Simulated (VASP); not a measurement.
VASP runs on TiS2 (1T layered) share one base input (PBE GGA, plane waves, VASP's PBE PAW potentials (set 64)) and change the settings named in each case.

### POSCAR
```
TiS2
1
    1.7391000000    -3.0122100000     0.0000000000
    1.7391000000     3.0122100000     0.0000000000
    0.0000000000     0.0000000000     5.8140000000
Ti S
1 2
Direct
  0.0000000000   0.0000000000   0.0000000000
  0.3333330000   0.6666670000   0.2500000000
  0.6666670000   0.3333330000   0.7500000000
```

### INCAR
```
# general
SYSTEM  = TiS2
PREC    = Accurate
ENCUT   = 400
LREAL   = F
LASPH   = T

# electronic loop
EDIFF   = 1E-6
NELM    = 100   # most electronic steps
ALGO    = Normal
LMAXMIX = 4

# smearing
ISMEAR  = 1   # Methfessel-Paxton
SIGMA   = 0.1   # width (eV)

# functional
GGA     = PE

# ions
ISIF    = 2

# output
LWAVE   = F
LCHARG  = F
```

File KPOINTS:
```
Automatic mesh
0
gamma
 9 9 5
```

POTCAR, in this order: Ti_sv S (PBE.64 set). Program: vasp_std.

```
change                                                                              E(σ→0) (eV/atom)  pressure (GPa)  −TS (eV)
----------------------------------------------------------------------------------  ----------------  --------------  --------
base run                                                                                     -6.6245           -4.85    0.0002
LDAU = .TRUE., LDAUJ = 0 0, LDAUL = 2 -1, LDAUTYPE = 2, LDAUU = 1.0 0                        -6.3975           -4.06    0.0005
LDAU = .TRUE., LDAUJ = 0 0, LDAUL = 2 -1, LDAUTYPE = 2, LDAUU = 2.0 0                        -6.1759           -3.29    0.0005
LDAU = .TRUE., LDAUJ = 0 0, LDAUL = 2 -1, LDAUTYPE = 2, LDAUU = 3.0 0                        -5.9598           -2.50    0.0004
LDAU = .TRUE., LDAUJ = 0 0, LDAUL = 2 -1, LDAUTYPE = 2, LDAUU = 4.0 0                        -5.7490             [?]    0.0003
LDAU = .TRUE., LDAUJ = 0 0, LDAUL = 2 -1, LDAUTYPE = 2, LDAUU = 5.0 0                        -5.5436           -0.91    0.0003
LDAU = .TRUE., LDAUJ = 0 0, LDAUL = 2 -1, LDAUTYPE = 2, LDAUU = 6.0 0                        -5.3433           -0.12    0.0003
LDAU = .TRUE., LDAUJ = 0 0, LDAUL = 2 -1, LDAUTYPE = 2, LDAUU = 8.0 0                        -4.9573            1.42    0.0003
LDAU = .TRUE., LDAUJ = 0 0, LDAUL = 2 -1, LDAUTYPE = 2, LDAUU = 5.0 0, LMAXMIX = 2           -5.5436           -0.92    0.0003
```

Question: Fill in the missing entries.

Answer: 
- LDAU = .TRUE., LDAUJ = 0 0, LDAUL = 2 -1, LDAUTYPE = 2, LDAUU = 4.0 0, pressure (GPa): -1.71

Energies of different potentials or functionals have different zeros.

Left out are runs that ran out of time, are held back, or changed the cell or the kind of run, fixed moments of cells without a moment, rows past the twelfth, gaps on odd meshes, pressures of charged cells and columns that move by less than the noise.

The compound is TiS2 in the 1T layered structure. The cell was not relaxed at this level: it is held stretched beyond the measured one along all axes, so the negative pressures largely reflect this stretch, and a pressure near zero doesn't mark a right U.
